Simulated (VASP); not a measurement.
# TlMoS2 (R-3m) in VASP: a series of runs, part 2 of 3

VASP 6.6.1. Earlier steps stand in the parts before.

### Step 3. Single point, PBEsol+U, collinear spin, ferromagnetic start

File INCAR:

```
PREC     = Accurate       # precision mode
ENCUT    = 520            # plane-wave cutoff, eV
EDIFF    = 1E-7           # SCF threshold, eV
ISMEAR   = 0              # smearing method
SIGMA    = 0.05           # smearing width, eV
LREAL    = F              # projectors in reciprocal space
LASPH    = T              # aspherical terms in the spheres
NELM     = 80             # most SCF steps
ALGO     = Fast           # electronic algorithm
ISIF     = 2              # what is computed and relaxed
LWAVE    = F              # write WAVECAR
LCHARG   = T              # write CHGCAR
ISPIN    = 2              # spin polarisation
MAGMOM   = 0 1 0 0        # initial moments
LORBIT   = 11             # projections on sites
NUPDOWN  = 2              # fixed moment
LMAXMIX  = 4              # l up to which the mixer works
LDAU     = T              # DFT+U
LDAUTYPE = 2            
LDAUL    = -1 2 -1        # shell
LDAUU    = 0 8 0          # U, eV
LDAUJ    = 0 0 0        
LDAUPRINT= 1            
GGA      = PS             # functional
LELF     = T              # ELF
LVHAR    = T            
NBANDS   = 32             # bands
```

File KPOINTS:

```
Automatic mesh
0
Gamma
  6 6 6
```

File POSCAR:

```
TlMoS2
1.0
    1.9371054200      1.1183883400      7.0324318700
   -1.9371054200      1.1183883400      7.0324318700
    0.0000000000     -2.2367766700      7.0324318700
Tl Mo S
1 1 2
Direct
    0.5000000000      0.5000000000      0.5000000000
    0.0000000000      0.0000000000      0.0000000000
    0.2667000000      0.2667000000      0.2667000000
    0.7333000000      0.7333000000      0.7333000000
```

Potentials or basis: VASP PAW PBE potentials, release 64 (Tl_d, Mo_sv, S).

Started as:

```
cat potpaw_PBE.64/Tl_d/POTCAR potpaw_PBE.64/Mo_sv/POTCAR potpaw_PBE.64/S/POTCAR > POTCAR
mpirun -np 1 vasp_std > vasp.out
```

OUTCAR:

```text
PREC = Accurate
   ENCUT = 520
   EDIFF = 1E-7
   ISMEAR = 0
   LREAL = F
   LASPH = T
   NELM = 80
   ISIF = 2
   ISPIN = 2
   LORBIT = 11
   NUPDOWN = 2
   GGA = PS

 ion  position               nearest neighbor table
   1  0.500  0.500  0.500-   3 3.08   4 3.08   3 3.08   3 3.08   4 3.08   4 3.08
   2  0.000  0.000  0.000-   4 2.64   4 2.64   3 2.64   3 2.64   4 2.64   3 2.64
   3  0.267  0.267  0.267-   2 2.64   2 2.64   2 2.64   1 3.08   1 3.08   1 3.08
   4  0.733  0.733  0.733-   2 2.64   2 2.64   2 2.64   1 3.08   1 3.08   1 3.08

  LATTYP: Found a trigonal (rhomboedric) cell.
 ALAT       =     7.3795845339
 COS(alpha) =     0.8621925537

  Lattice vectors:

 A1 = (   1.9371054200,   1.1183883400,   7.0324318700)
 A2 = (  -1.9371054200,   1.1183883400,   7.0324318700)
 A3 = (   0.0000000000,  -2.2367766700,   7.0324318700)

Analysis of symmetry for initial positions (statically):
=====================================================================
 Subroutine PRICEL returns:
 Original cell was already a primitive cell.

 Routine SETGRP: Setting up the symmetry group for a
 trigonal (rhombohedral) supercell.

 Subroutine GETGRP returns: Found 12 space group operations
 (whereof 12 operations were pure point group operations)
 out of a pool of 12 trial point group operations.

The static configuration has the point symmetry D_3d.

Analysis of symmetry for dynamics (positions and initial velocities):
=====================================================================
 Subroutine PRICEL returns:
 Original cell was already a primitive cell.

 Routine SETGRP: Setting up the symmetry group for a
 trigonal (rhombohedral) supercell.

 Subroutine GETGRP returns: Found 12 space group operations
 (whereof 12 operations were pure point group operations)
 out of a pool of 12 trial point group operations.

[... 193 lines left out ...]

 number of electron      39.0000005 magnetization       2.0000040

 Free energy of the ion-electron system (eV)
  ---------------------------------------------------
  ext. energy  EPLUGINS =         0.00000000
  ---------------------------------------------------
  free energy    TOTEN  =       -17.74060557 eV

  energy without entropy =      -17.73729379  energy(sigma->0) =      -17.73894968

 E-fermi :   7.8408     XC(G=0): -10.3277

 val. band max:        7.8050422694   @ k =   0.5000   0.0000   0.0000
 cond. band min:       5.0401064812   @ k =  -0.1667   0.1667   0.0000
 fundamental gap:     -2.7649357882
 Fermi energy:         4.8321158757

 spin component 1

 k-point     1 :       0.0000    0.0000    0.0000
  band No.  band energies     occupation
      1     -56.6600      1.00000
      2     -30.8000      1.00000
      3     -30.7616      1.00000
      4     -30.7616      1.00000
      5      -7.5193      1.00000
      6      -6.3754      1.00000
[... 1625 lines left out ...]
     30      14.9718      0.00000
     31      16.0440      0.00000

 [... further k-points ...]

 [bands above 31 left out]

------------------------ aborting loop because EDIFF is reached ----------------------------------------

  FORCE on cell =-STRESS in cart. coord.  units (eV):
  Direction    XX          YY          ZZ          XY          YZ          ZX
  --------------------------------------------------------------------------------------
  -------------------------------------------------------------------------------------
  Total       -2.6339640     -2.6339640     -0.1915760      0.0000000     -0.0000000      0.0000000
  in kB      -46.1655218    -46.1655219     -3.3577544      0.0000000     -0.0000000      0.0000000
  external PRESSURE =     -31.8962660 kB  Pullay stress =       0.0000000 kB

 VOLUME and BASIS-vectors are now :
 -----------------------------------------------------------------------------
  energy-cutoff  :      520.00
  volume of cell :       91.41
      direct lattice vectors                 reciprocal lattice vectors
     1.937105420  1.118388340  7.032431870     0.258117083  0.149023967  0.047399440
    -1.937105420  1.118388340  7.032431870    -0.258117083  0.149023967  0.047399440
     0.000000000 -2.236776670  7.032431870     0.000000000 -0.298047934  0.047399440

 POSITION                                       TOTAL-FORCE (eV/Angst)
 -----------------------------------------------------------------------------------
      0.00000      0.00000     10.54865         0.000000     -0.000000     -0.000000
      0.00000      0.00000      0.00000         0.000000     -0.000000     -0.000000
      0.00000      0.00000      5.62665         0.000000      0.000000      0.801492
      0.00000      0.00000     15.47065         0.000000     -0.000000     -0.801492
 -----------------------------------------------------------------------------------
    total drift:                               -0.000000     -0.000000      0.000000

  FREE ENERGIE OF THE ION-ELECTRON SYSTEM (eV)
  ---------------------------------------------------
  free  energy   TOTEN  =       -17.7406055717 eV

  energy  without entropy=      -17.7372937940  energy(sigma->0) =      -17.73894968

 total charge

# of ion       s       p       d       tot
------------------------------------------
    1        1.211   0.258   9.669  11.138
    2        2.249   6.104   3.612  11.966
    3        1.334   2.344   0.000   3.678
    4        1.334   2.344   0.000   3.678
--------------------------------------------------
tot          6.129  11.051  13.281  30.461

 magnetization (x)

# of ion       s       p       d       tot
------------------------------------------
    1       -0.081  -0.073  -0.003  -0.157
    2        0.033   0.019   2.680   2.732
    3       -0.018  -0.153   0.000  -0.171
    4       -0.018  -0.153   0.000  -0.171
--------------------------------------------------
tot         -0.083  -0.360   2.677   2.234
```

OSZICAR:

```text
N       E                     dE             d eps       ncg     rms          rms(c)
DAV:   1     0.265375495356E+03    0.26538E+03   -0.19389E+04  4112   0.114E+03
DAV:   2    -0.547654344829E+01   -0.27085E+03   -0.26135E+03  4744   0.298E+02
DAV:   3    -0.165559350158E+02   -0.11079E+02   -0.10932E+02  5040   0.535E+01
[... 13 lines left out ...]
RMM:  17    -0.177406048814E+02   -0.11187E-05   -0.39162E-06  4779   0.103E-02    0.260E-03
RMM:  18    -0.177406052877E+02   -0.40625E-06   -0.93805E-07  4378   0.498E-03    0.146E-03
RMM:  19    -0.177406054178E+02   -0.13013E-06   -0.28383E-07  3815   0.270E-03    0.927E-04
RMM:  20    -0.177406055378E+02   -0.12000E-06   -0.15550E-07  3098   0.197E-03    0.663E-04
RMM:  21    -0.177406055717E+02   -0.33866E-07   -0.38637E-08  2354   0.108E-03
   1 F= -.17740606E+02 E0= -.17738950E+02  d E =-.331178E-02  mag=     2.0000
```

Run time: 14 min. Hardware: 1 thread of AMD EPYC 7R13 (Zen 3), shared host; peak memory 0.6 GiB.

What came out:

```yaml
Free_energy: -17.7406 eV
Pressure: -3.2 GPa
Largest_force: 0.801 eV/Å
Net_moment: 2.00 μB per cell
Site_moments: Tl -0.16; Mo +2.73; S -0.17 μB
Valence_electrons_inside_the_program's_atomic_spheres: Tl 11.14; Mo 11.97; S 3.68
```

Forces in eV/Å, atoms in the order of the input:
```
Tl   0.000  0.000  0.000
Mo   0.000  0.000  0.000
S    0.000  0.000  0.801
S    0.000  0.000 -0.801
```

Stress tensor (GPa, compression positive):
```
-4.62  0.00  0.00
 0.00 -4.62  0.00
 0.00  0.00 -0.34
```

Eigenvalues of the final occupation matrices:
| site | spin | trace | eigenvalues |
| --- | --- | --- | --- |
| site 2 d | 1 | 3.17 | 0.25 0.25 0.88 0.89 0.89 |
| site 2 d | 2 | 0.47 | 0.05 0.05 0.05 0.16 0.16 |

Caveat: the PAW data sets were made with another functional, which shifts forces and pressure a little; the total moment is fixed, so each spin has its own Fermi level. Spin-orbit coupling is left out, which matters for the levels of Tl.

### Step 4. Single point, PBEsol+U, collinear spin, ferromagnetic start

File INCAR:

```
SYSTEM = TlMoS2
PREC = Accurate ; ENCUT = 520
EDIFF = 1E-7 ; ISMEAR = 0
SIGMA = 0.05 ; LREAL = .FALSE.
LASPH = .TRUE. ; NELM = 80
ALGO = Normal ; ISIF = 2
LWAVE = .FALSE. ; LCHARG = .FALSE.
ISPIN = 2 ; MAGMOM = 0 1 0 0
LORBIT = 11 ; LMAXMIX = 4
LDAU = .TRUE. ; LDAUTYPE = 2
LDAUL = -1 2 -1 ; LDAUU = 0 2 0
LDAUJ = 0 0 0 ; LDAUPRINT = 1
GGA = PS
```

File KPOINTS:

```
Automatic mesh
0
G
  6 6 6
  0 0 0
```

POSCAR is that of step 3.

Started as:

```
cat potpaw_PBE.64/Tl_d/POTCAR potpaw_PBE.64/Mo_sv/POTCAR potpaw_PBE.64/S/POTCAR > POTCAR
mpirun -np 1 vasp_std > vasp.out
```

It took 7.6 min on 1 thread of AMD EPYC 7R13 (Zen 3), shared host; peak memory 0.56 GiB.

Results (log left out):

```
Free energy                                           : -22.4696 eV
Pressure                                              : -5.5 GPa
Largest force                                         : 1.231 eV/Å
Band gap on the k mesh                                : 0.61 eV, indirect (least direct gap 0.92 eV)
Net moment                                            : 3.00 μB per cell
Site moments                                          : Tl -0.01; Mo +2.65; S -0.03 μB
Valence electrons inside the program's atomic spheres : Tl 11.16; Mo 12.01; S 3.67
```

Forces on the atoms (eV/Å):
```
Tl   0.000  0.000  0.000
Mo   0.000  0.000  0.000
S    0.000  0.000  1.231
S    0.000  0.000 -1.231
```

Stress tensor (GPa, compression positive):
```
-6.05  0.00  0.00
 0.00 -6.05  0.00
 0.00  0.00 -4.31
```

Levels at points of the mesh, in eV from the valence-band top:
Spin up:
```tsv
k point	band 17	band 18	band 19	band 20	band 21	band 22	band 23	band 24
(0.00, 0.00, 0.00)	-2.06	-2.06	-1.76	-1.76	-0.86	2.05	2.05	2.79
(0.50, 0.00, 0.00)	-2.66	-2.08	-1.39	-1.28	-1.19	0.64	1.43	2.63
(0.50, 0.50, 0.00)	-3.31	-2.95	-1.76	-1.39	-1.14	0.92	2.09	2.33
(0.50, 0.50, 0.50)	-2.06	-1.65	-1.65	-1.26	-0.03	1.79	1.79	2.34
```
Spin down:
| k point | band 15 | band 16 | band 17 | band 18 | band 19 | band 20 | band 21 | band 22 |
| --- | --- | --- | --- | --- | --- | --- | --- | --- |
| (0.00, 0.00, 0.00) | -2.56 | -2.43 | -1.74 | -1.74 | 1.07 | 1.07 | 1.69 | 3.06 |
| (0.50, 0.00, 0.00) | -3.60 | -3.49 | -2.55 | -1.17 | 0.61 | 1.27 | 1.92 | 2.31 |
| (0.50, 0.50, 0.00) | -3.24 | -3.23 | -2.88 | -2.86 | 0.61 | 1.05 | 2.14 | 2.27 |
| (0.50, 0.50, 0.50) | -3.58 | -1.62 | -1.62 | 0.00 | 1.03 | 1.03 | 1.54 | 2.78 |

Eigenvalues of the final occupation matrices:
| site | spin | trace | eigenvalues |
| --- | --- | --- | --- |
| site 2 d | 1 | 3.16 | 0.34 0.34 0.83 0.83 0.83 |
| site 2 d | 2 | 0.56 | 0.05 0.05 0.05 0.21 0.21 |

Caveat: the PAW data sets were made with another functional, which shifts forces and pressure a little; spin-orbit coupling is left out, which as a rule narrows the gap of such compounds by several tenths of an eV. A k mesh can miss the band edges.

(Continued in part 3 of 3.)
